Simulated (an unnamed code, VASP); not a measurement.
## One calculation of RuBr2, two programs

```xyz
3
Lattice="0.0000 3.2541 3.2541 3.2541 0.0000 3.2541 3.2541 3.2541 0.0000" Properties=species:S:1:pos:R:3 pbc="T T T"
Br    1.6270    1.6270    1.6270
Br    4.8811    4.8811    4.8811
Ru    0.0000    0.0000    0.0000
```

The cell was built by a generator and needn't be a form met in nature.

Alike in both runs: task single point; functional r2SCAN; k mesh 5 × 5 × 5; occupations gaussian, width 0.05 eV; no spin polarisation.

|  | VASP | unnamed code |
| --- | --- | --- |
| version | VASP 6.6.1 | unnamed code |
| potentials or method | VASP PAW PBE potentials, release 64 (Br, Ru_pv) | PAW plane waves |
| plane-wave cutoff (eV) | 520 | 700 |
| valence electrons in the cell | 28 | 30 |

VASP gave:

| Property | Result |
| --- | --- |
| gap on the k mesh at the Fermi level (eV) | none |
| pressure (GPa) | -4.4 |

Q: Which values does the unnamed code return?

A: gap on the k mesh at the Fermi level (eV): none; pressure (GPa): -4.5.

A gap of «none» marks a metal or a gap that the smearing closes. The two sets of potentials don't hold the same shells in valence.

Caveats: the PAW data sets were made with another functional, which shifts forces and pressure a little (VASP).

Run times:

- unnamed code: 4.7 s of wall time on 1 thread of an Arm Neoverse V2, started by `dft run input.yaml --threads 1 --pin off --max-ram 2560MiB --backend cpu --events-out ev --progress --plain --runs-dir out`.

Each time is that of a single run on a host shared with other jobs, which can slow it. A time includes anything else that the run computed. The unnamed code was a development build.
